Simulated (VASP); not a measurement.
OSZICAR of a VASP run on GaP (zinc blende):

### OSZICAR
```
       N       E                     dE             d eps       ncg     rms          rms(c)
DAV:   1     0.778993485350E+02    0.77899E+02   -0.90410E+03  2502   0.189E+03
DAV:   2    -0.416152850968E+01   -0.82061E+02   -0.79141E+02  2720   0.322E+02
DAV:   3    -0.100861835663E+02   -0.59247E+01   -0.58894E+01  3070   0.739E+01
DAV:   4    -0.101961327430E+02   -0.10995E+00   -0.10990E+00  3123   0.110E+01
DAV:   5    -0.101983244740E+02   -0.21917E-02   -0.21916E-02  3162   0.127E+00    0.418E+00
DAV:   6    -0.995105995980E+01    0.24726E+00   -0.44100E-01  3877   0.142E+01    0.265E+00
DAV:   7    -0.991107078166E+01    0.39989E-01   -0.10079E-01  3369   0.276E+00    0.997E-01
DAV:   8    -0.990806482727E+01    0.30060E-02   -0.13277E-02  2961   0.166E+00    0.163E-01
DAV:   9    -0.990820957974E+01   -0.14475E-03   -0.11326E-03  3579   0.581E-01    0.651E-02
DAV:  10    -0.990822958331E+01   -0.20004E-04   -0.68068E-05  2956   0.851E-02    0.264E-02
DAV:  11    -0.990825584585E+01   -0.26263E-04   -0.28508E-05  2860   0.644E-02    0.414E-03
DAV:  12    -0.990825577640E+01    0.69448E-07   -0.16965E-06  3188   0.191E-02    0.375E-03
DAV:  13    -0.990825589529E+01   -0.11889E-06   -0.29160E-07  2834   0.485E-03    0.114E-03
DAV:  14    -0.990825586276E+01    0.32529E-07   -0.15182E-08  1525   0.173E-03
   1 F= -.99082559E+01 E0= -.99082559E+01  d E =-.428316E-17
```

Task: Which electronic solver shows in the log?

Result: It is blocked Davidson (ALGO = Normal, or the opening steps of other solvers). The INCAR had ALGO = Normal.

Task: Can the final energy be trusted as converged?

Result: The calculation finished and met its thresholds. It stopped with EDIFF = 1E-7, NELM = 100 (PBEsol GGA, plane waves, VASP's PBE PAW potentials (set 64)).

The compound is GaP in the zinc blende structure. This cell was strained or had an atom moved on purpose.
